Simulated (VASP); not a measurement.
OSZICAR of a VASP run on Ag2O (cuprite):

OSZICAR:
```
       N       E                     dE             d eps       ncg     rms          rms(c)
DAV:   1     0.435443400164E+03    0.43544E+03   -0.32781E+04   660   0.192E+03
DAV:   2    -0.551199319822E+01   -0.44096E+03   -0.42778E+03   714   0.406E+02
DAV:   3    -0.303477101209E+02   -0.24836E+02   -0.24614E+02   799   0.951E+01
DAV:   4    -0.306643203812E+02   -0.31661E+00   -0.31608E+00   685   0.113E+01
DAV:   5    -0.306669176826E+02   -0.25973E-02   -0.25968E-02   778   0.101E+00    0.271E+01
DAV:   6    -0.268777712617E+02    0.37891E+01   -0.23090E+01   817   0.380E+01    0.155E+01
DAV:   7    -0.266606319831E+02    0.21714E+00   -0.21088E+00   714   0.124E+01    0.110E+01
DAV:   8    -0.267235696879E+02   -0.62938E-01   -0.12149E+00   701   0.591E+00    0.395E+00
DAV:   9    -0.266196934215E+02    0.10388E+00   -0.29986E-01   841   0.359E+00    0.112E+00
DAV:  10    -0.266168421971E+02    0.28512E-02   -0.45277E-02   676   0.121E+00    0.183E-01
DAV:  11    -0.266168821601E+02   -0.39963E-04   -0.42311E-04   732   0.134E-01    0.134E-01
DAV:  12    -0.266168820787E+02    0.81453E-07   -0.43637E-05   735   0.508E-02    0.780E-02
DAV:  13    -0.266168643208E+02    0.17758E-04   -0.50211E-05   811   0.600E-02    0.951E-03
DAV:  14    -0.266168650624E+02   -0.74162E-06   -0.77428E-06   648   0.162E-02
   1 F= -.23635076E+02 E0= -.23635071E+02  d E =-.236351E+02
```

Question: Which electronic solver shows in the log?

Answer: It is blocked Davidson (ALGO = Normal, or the opening steps of other solvers). The INCAR had ALGO = Normal.

Question: Can the final energy be trusted as converged?

Answer: Self-consistency was reached. It stopped with EDIFF = 1E-6, NELM = 100, NSW = 40 and EDIFFG = -0.02 after 1 ionic step (LDA (Ceperley-Alder, Perdew-Zunger), plane waves, VASP's LDA PAW potentials (set 64)).

The compound is Ag2O in the cuprite structure. This run relaxes it under an external pressure of 5 GPa (PSTRESS = 50), so F and E0 in the last line include the pV term, while the energies in the DAV lines don't.
